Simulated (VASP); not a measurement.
Level of theory: r2SCAN meta-GGA, VASP's PBE PAW potentials (set 64) (plane waves; VASP).

VASP ran on this input.

### POSCAR
```
PbTe
4.6211940
  0.0000000000   0.7071068027   0.7071068027
  0.7071068027   0.0000000000   0.7071068027
  0.7071068027   0.7071068027   0.0000000000
Te Pb
1 1
Cart
  0.7233363746   0.7071068027   0.7071068027
  0.7071068027   0.0000000000   0.7071068027
```

INCAR:
```
# general
SYSTEM   =  PbTe
PREC     =  Accurate
ENCUT    =  480
LREAL    =  F
LASPH    =  T

# electronic loop
EDIFF    =  1E-7
NELM     =  100
ALGO     =  Normal
LMAXMIX  =  4
LMIXTAU  =  T

# smearing
ISMEAR   =  0
SIGMA    =  0.05

# functional
METAGGA  =  R2SCAN

# ions
ISIF     =  2

# output
LWAVE    =  F
LCHARG   =  F
```

KPOINTS:
```
Automatic mesh
0
Gamma
6 6 6
0 0 0
```

POTCAR, in this order: Te Pb_d (PBE.64 set). Program: vasp_std.

What VASP printed:

### OUTCAR
```
 ion  position               nearest neighbor table
   1  0.489  0.511  0.511-   2 3.19   2 3.27   2 3.27   2 3.27   2 3.27   2 3.34
   2  0.000  0.000  0.000-   1 3.19   1 3.27   1 3.27   1 3.27   1 3.27   1 3.34
  LATTYP: Found a face centered cubic cell.
 ALAT       =     6.5353554278
 Subroutine PRICEL returns:
 Original cell was already a primitive cell.
 Subroutine GETGRP returns: Found  8 space group operations
The static configuration has the point symmetry C_4v.
The dynamic configuration has the point symmetry C_4v.
 Subroutine INISYM returns: Found  8 space group operations
 Subroutine IBZKPT returns following result:
 Found     30 irreducible k-points:

 Following reciprocal coordinates:
            Coordinates               Weight
  0.000000  0.000000  0.000000      1.000000
  0.166667  0.000000  0.000000      8.000000
  0.333333  0.000000  0.000000      8.000000
  0.500000  0.000000  0.000000      4.000000
  0.166667  0.166667  0.000000      4.000000
  0.000000  0.166667  0.166667      2.000000
  0.333333  0.166667  0.000000     16.000000
  0.000000  0.333333  0.166667      8.000000
  0.500000  0.166667  0.000000     16.000000
  0.000000  0.500000  0.166667      8.000000
 -0.333333  0.166667  0.000000     16.000000
  0.000000 -0.333333  0.166667      8.000000
 -0.166667  0.166667  0.000000      8.000000
  0.000000 -0.166667  0.166667      4.000000
  0.333333  0.333333  0.000000      4.000000
  0.000000  0.333333  0.333333      2.000000
  0.500000  0.333333  0.000000     16.000000
  0.000000  0.500000  0.333333      8.000000
 -0.333333  0.333333  0.000000      8.000000
  0.000000 -0.333333  0.333333      4.000000
  0.500000  0.500000  0.000000      2.000000
  0.000000  0.500000  0.500000      1.000000
  0.500000  0.333333  0.166667      8.000000
  0.166667  0.500000  0.333333      8.000000
...
```

File OSZICAR:
```
       N       E                     dE             d eps       ncg     rms          rms(c)
DAV:   1     0.717473656015E+02    0.71747E+02   -0.90357E+03   840   0.132E+03
DAV:   2    -0.761782640857E+02   -0.14793E+03   -0.14512E+03   882   0.331E+02
DAV:   3    -0.868251450220E+02   -0.10647E+02   -0.10400E+02  1152   0.957E+01
DAV:   4    -0.870835475897E+02   -0.25840E+00   -0.25833E+00   930   0.188E+01
DAV:   5    -0.870954644099E+02   -0.11917E-01   -0.11917E-01  1154   0.371E+00    0.318E+00
DAV:   6    -0.826450395865E+02    0.44504E+01   -0.19170E+00   990   0.269E+01    0.273E+00
DAV:   7    -0.825941641993E+02    0.50875E-01   -0.72509E-01   840   0.921E+00    0.162E+00
DAV:   8    -0.825861710204E+02    0.79932E-02   -0.79529E-01   840   0.528E+00    0.635E-01
DAV:   9    -0.826672530740E+02   -0.81082E-01   -0.62931E-02   846   0.212E+00    0.567E-01
DAV:  10    -0.826264974700E+02    0.40756E-01   -0.40778E-02   840   0.149E+00    0.967E-01
DAV:  11    -0.827007689164E+02   -0.74271E-01   -0.23050E-01   840   0.316E+00    0.218E-01
DAV:  12    -0.827020843691E+02   -0.13155E-02   -0.11900E-02   966   0.796E-01    0.140E-01
DAV:  13    -0.827038069122E+02   -0.17225E-02   -0.46457E-04   882   0.191E-01    0.121E-01
DAV:  14    -0.827023180579E+02    0.14889E-02   -0.45708E-04   852   0.276E-01    0.201E-01
DAV:  15    -0.827060883649E+02   -0.37703E-02   -0.46963E-03   852   0.724E-01    0.348E-02
DAV:  16    -0.827061181796E+02   -0.29815E-04   -0.23152E-04   972   0.152E-01    0.498E-02
DAV:  17    -0.827061217316E+02   -0.35520E-05   -0.53357E-06  1014   0.176E-02    0.508E-02
DAV:  18    -0.827061263544E+02   -0.46229E-05   -0.56924E-07   918   0.994E-03    0.538E-02
DAV:  19    -0.827061311216E+02   -0.47671E-05   -0.16909E-05   984   0.542E-02    0.113E-02
DAV:  20    -0.827061352934E+02   -0.41719E-05   -0.20811E-05   972   0.564E-02    0.251E-02
DAV:  21    -0.827061357143E+02   -0.42088E-06   -0.20405E-06   888   0.169E-02    0.158E-02
DAV:  22    -0.827061356251E+02    0.89256E-07   -0.33619E-07   888   0.982E-03
   1 F= -.82706136E+02 E0= -.82706136E+02  d E =-.177972E-10
```

OUTCAR:
```
------------------------ aborting loop because EDIFF is reached ----------------------------------------
  FORCE on cell =-STRESS in cart. coord.  units (eV):
  Direction    XX          YY          ZZ          XY          YZ          ZX
  --------------------------------------------------------------------------------------
  Total        0.0782647     -0.0017022     -0.0017022     -0.0000000      0.0000000      0.0000000
  in kB        1.7969199     -0.0390806     -0.0390806     -0.0000000      0.0000000      0.0000000
  external PRESSURE =       0.5729196 kB  Pullay stress =       0.0000000 kB
  volume of cell :       69.78
      direct lattice vectors                 reciprocal lattice vectors
     0.000000000  3.267677714  3.267677714    -0.153013866  0.153013866  0.153013866
     3.267677714  0.000000000  3.267677714     0.153013866 -0.153013866  0.153013866
     3.267677714  3.267677714  0.000000000     0.153013866  0.153013866 -0.153013866
 POSITION                                       TOTAL-FORCE (eV/Angst)
 -----------------------------------------------------------------------------------
      3.34268      3.26768      3.26768        -0.005900      0.000000      0.000000
      0.00000      0.00000      0.00000         0.005900      0.000000      0.000000
 -----------------------------------------------------------------------------------
    total drift:                               -0.000098      0.000000      0.000000
  FREE ENERGIE OF THE ION-ELECTRON SYSTEM (eV)
  ---------------------------------------------------
  free  energy   TOTEN  =       -82.7061356251 eV

  energy  without entropy=      -82.7061356250  energy(sigma->0) =      -82.70613563
```
(Selected blocks of OUTCAR.)

The compound is PbTe in the rock salt structure. This cell was strained or had an atom moved on purpose.
